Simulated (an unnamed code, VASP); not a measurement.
# Mo2CO2 (Mo2CO2 MXene monolayer) in two plane-wave programs, part 2 of 2

Wanted: the spread between two codes on one cell, functional and k mesh. The cell is taken from a series of runs on this material, whose earlier steps may have relaxed, scaled, displaced or heated it; both programs get it as it stands.

VASP 6.6.1 and the unnamed code.

So far: Starting point; VASP: single point, PBE with D3(BJ); the unnamed code: single point, PBE with D3(BJ); Side by side.

### 5. VASP: single point, PBE, spin-orbit coupling

Level of this step: PBE, spin-orbit coupling, no spin polarisation; plane waves and PAW (O, Mo_sv, C) (VASP).

With cell and atoms fixed, the geometry can't cause a difference; cores, projectors, grids and the points listed under the comparison can.

INCAR

```
SYSTEM = Mo2CO2
PREC = Accurate
ENCUT = 520
EDIFF = 1E-06
NELM = 200
ISMEAR = -1
SIGMA = 0.05
LREAL = .FALSE.
ALGO = Normal
GGA = PE
LNONCOLLINEAR = .TRUE.
MAGMOM = 0 0 0 0 0 0 0 0 0 0 0 0 0 0 0
NBANDS = 56
GGA_COMPAT = .FALSE.
LASPH = .TRUE.
LSORBIT = .TRUE.
LMAXMIX = 4
LORBIT = 11
LWAVE = .FALSE.
LCHARG = .FALSE.
ISIF = 2
LDIPOL = .TRUE.
IDIPOL = 3
DIPOL = 0.5 0.5 0.5
LVHAR = .TRUE.
NELMDL = -8
KPAR = 2
```

POSCAR

```
Mo2CO2
1.0
    3.0744902113      0.0000000000      0.0000000000
   -1.5372451057      2.6625866267      0.0000000000
    0.0000000000      0.0000000000     22.4828715233
O Mo C
2 2 1
Direct
    0.3333333333      0.6666666667      0.4003047382
    0.6666666667      0.3333333333      0.5996952618
    0.6666666667      0.3333333333      0.4502964892
    0.3333333333      0.6666666667      0.5497035108
    0.0000000000      0.0000000000      0.5000000000
```

KPOINTS

```
Automatic mesh
0
Gamma
12 12 1
0 0 0
```

Potentials, in the order of the species: O, Mo_sv and C (PBE family, release 64).

Command:

```console
mpirun -np 2 vasp_ncl
```

Numbers of over 12 decimals in the logs are rounded to 6 here.

The log of the run:

```text
[... set-up lines as in an earlier step ...]
 entering main loop
       N       E                     dE             d eps       ncg     rms          rms(c)
DAV:   1     0.433941088610E+03    0.43394E+03   -0.25363E+04  2672   0.136E+03
DAV:   2    -0.220984472209E+02   -0.45604E+03   -0.44565E+03  2640   0.383E+02
DAV:   3    -0.547225871305E+02   -0.32624E+02   -0.31810E+02  2544   0.957E+01
DAV:   4    -0.557367793826E+02   -0.10142E+01   -0.10028E+01  2656   0.159E+01
[...]
DAV:  24    -0.457400654273E+02   -0.62921E-05   -0.96431E-08  1368   0.119E-03    0.372E-04
DAV:  25    -0.457400676905E+02   -0.22632E-05   -0.96242E-08  1400   0.941E-04    0.210E-04
DAV:  26    -0.457400685833E+02   -0.89282E-06   -0.33770E-08  1264   0.670E-04
   1 F= -.45740069E+02 E0= -.45732688E+02  d E =-.147606E-01  mag=     0.0000    -0.0000     0.0000
```

Hardware: 2 MPI ranks of AMD EPYC 7R43 (Zen 3), shared host.

From OUTCAR (step 5):

```text
  Total        1.5445273      1.5445273      0.5960614     -0.0000000      0.0000000     -0.0000000
  in kB       13.4455181     13.4455181      5.1888718     -0.0000000      0.0000000     -0.0000000
  external PRESSURE =      10.6933027 kB  Pullay stress =       0.0000000 kB

 POSITION                                       TOTAL-FORCE (eV/Angst)
 -----------------------------------------------------------------------------------
     -0.00000      1.77506      9.00000         0.000000     -0.000000     -0.093030
      1.53725      0.88753     13.48287         0.000000      0.000000      0.093030
      1.53725      0.88753     10.12396        -0.000000      0.000000     -0.107615
     -0.00000      1.77506     12.35891         0.000000     -0.000000      0.107615
      0.00000      0.00000     11.24144         0.000000      0.000000     -0.000000
 -----------------------------------------------------------------------------------
    total drift:                               -0.000000     -0.000000     -0.000000

  FREE ENERGIE OF THE ION-ELECTRON SYSTEM (eV)
  ---------------------------------------------------
  free  energy   TOTEN  =       -45.7400685833 eV

  energy  without entropy=      -45.7253079925  energy(sigma->0) =      -45.73268829

 magnetization (x)
# of ion       s       p       d       tot
------------------------------------------
    1       -0.000   0.000   0.000  -0.000
    2       -0.000   0.000   0.000  -0.000
    3        0.000  -0.000   0.000   0.000
    4        0.000  -0.000   0.000   0.000
    5        0.000   0.000   0.000   0.000
--------------------------------------------------
tot         -0.000  -0.000   0.000   0.000

 magnetization (y)
# of ion       s       p       d       tot
------------------------------------------
    1       -0.000  -0.000   0.000  -0.000
    2       -0.000  -0.000   0.000  -0.000
    3       -0.000   0.000   0.000   0.000
    4        0.000  -0.000   0.000  -0.000
    5        0.000   0.000   0.000   0.000
--------------------------------------------------
tot         -0.000  -0.000   0.000  -0.000

 magnetization (z)
# of ion       s       p       d       tot
------------------------------------------
    1        0.000   0.000   0.000   0.000
    2        0.000   0.000   0.000   0.000
    3        0.000   0.000   0.000   0.000
    4        0.000   0.000   0.000   0.000
    5        0.000  -0.000   0.000  -0.000
--------------------------------------------------
tot          0.000  -0.000   0.000  -0.000

[... 1 part as in an earlier step ...]

[... 2 further parts left out ...]
[key lines of the parts left out:]
E-fermi :  -1.6994
```

### 6. The unnamed code: single point, PBE, spin-orbit coupling

The same cell, functional, mesh and smearing now go to the unnamed code, which takes its cutoff from its data sets.

The cell is taken from a series of runs on this material, whose earlier steps may have relaxed, scaled, displaced or heated it; both programs get it as it stands.

input.yaml

```yaml
crystal:
  lattice:
    - [3.0744902113, 0.0, 0.0]
    - [-1.5372451057, 2.6625866267, 0.0]
    - [0.0, 0.0, 22.4828715233]
  atoms:
    - { symbol: O, position: [0.3333333333, 0.6666666667, 0.4003047382] }
    - { symbol: Mo, position: [0.6666666667, 0.3333333333, 0.4502964892] }
    - { symbol: C, position: [0.0, 0.0, 0.5] }
    - { symbol: Mo, position: [0.3333333333, 0.6666666667, 0.5497035108] }
    - { symbol: O, position: [0.6666666667, 0.3333333333, 0.5996952618] }
kpoints:
  mp_grid: { grid: [12, 12, 1] }
  band_path: { path: [[0, 0, 0], [0.12, 0, 0]], npoints: 24 }
hamiltonian:
  xc: pbe
  pseudopotentials: { kind: paw_fr }
magnetization:
  noncollinear: true
  spin_orbit: true
scf:
  occupations: { method: fermi_dirac, width: 0.05 }
  convergence: { dr2_threshold: 1.0e-09 }
efield:
  axis: 3
  dipole_correction: true
  ramp_position: 0.97
  ramp_width: 0.06
  amplitude: 0
output:
  write_potential: true
  write_density: true
  volumetric_format: npy
```

Command:

```console
dft run input.yaml --threads 2 --pin off --max-ram 3072MiB --backend cpu --events-out ev --progress --plain --runs-dir out
```

The log of the run:

```text
[...]
non-collinear run that drives no moment, with spin-orbit: no starting moment large enough to seed its density (crystal.atoms[].spin), no starting occupations that ask for one, no magnetisation constraint and no magnetic field, so the semilocal B_xc is pinned to zero
Crystal: 5 atoms, lattice volume = 184.047 Å³
[...]
k-point 1: bands = [... 40 lower, -1.7000, -1.7000, -1.4405, -1.4405, -0.4215, -0.4215, 0.5169, 0.5169, ... 6 higher]
  k-point 2: bands = [... 40 lower, -1.7142, -1.7142, -0.9110, -0.9110, 0.0017, 0.0017, 0.7727, 0.7727, ... 6 higher]
  k-point 18: bands = [... 40 lower, -0.4665, -0.4665, -0.3249, -0.3249, -0.3211, -0.3211, 1.5641, 1.5641, ... 6 higher]
[key lines of the parts left out:]
SCF converged after 13 iterations
Magnetization: |M| = 0.0000 μB,  M = (+0.0000, +0.0000, +0.0000) μB
Free energy (F): -11299.727709 eV
Fermi energy:    0.134844 eV
Dipole field:    D = 0.000003 V/Å  (p = 0.000003 e·Å, saw-weighted, corrected)
Work function:   Φ+ = 6.3268 eV   Φ− = 6.3269 eV
```

Wall time 2.1 min (2 threads of Arm Neoverse N1, shared host).

### 7. Comparison

What differs besides the data sets and the points named for the pairs above, as far as they apply: spin-orbit coupling enters by fully relativistic files in the unnamed code and inside the spheres in VASP. Total energies have different zeros and are not compared.

The two programs side by side:

```tsv
quantity	unnamed code	VASP	difference
work function, lower of the two faces (eV)	6.33	6.36	-0.03
work function, higher of the two faces (eV)	6.33	6.36	-0.03
```

Where the cell holds vacuum, a pressure given here is an average over it and none of the material.

### 8. Outcome

| Quantity | Value |
| --- | --- |
| difference in work function, lower of the two faces (single point, PBE with D3(BJ)) | -0.027 eV |
| difference in work function, lower of the two faces (single point, PBE, spin-orbit coupling) | -0.030 eV |

The difference in work function, lower of the two faces is -0.027 eV (single point, PBE with D3(BJ)). Such differences can come from data sets, numerical settings and the points named under the comparisons, not from the functional's error against experiment.

[Lines on the potential files, build, host, timing and source positions are cut from VASP's logs without a mark.]

[Logs are printed without paths, hosts, clocks, repeated set-up lines and the standing remarks that a program may print on its own settings, such as how far it seeks lower states.]

[Hosts, paths, dates, database ids (printed as entryN), source tags and the programs' standing remarks are cut or masked in the printed files.]

[VASP runs that did not converge can be left out without a line of their own.]
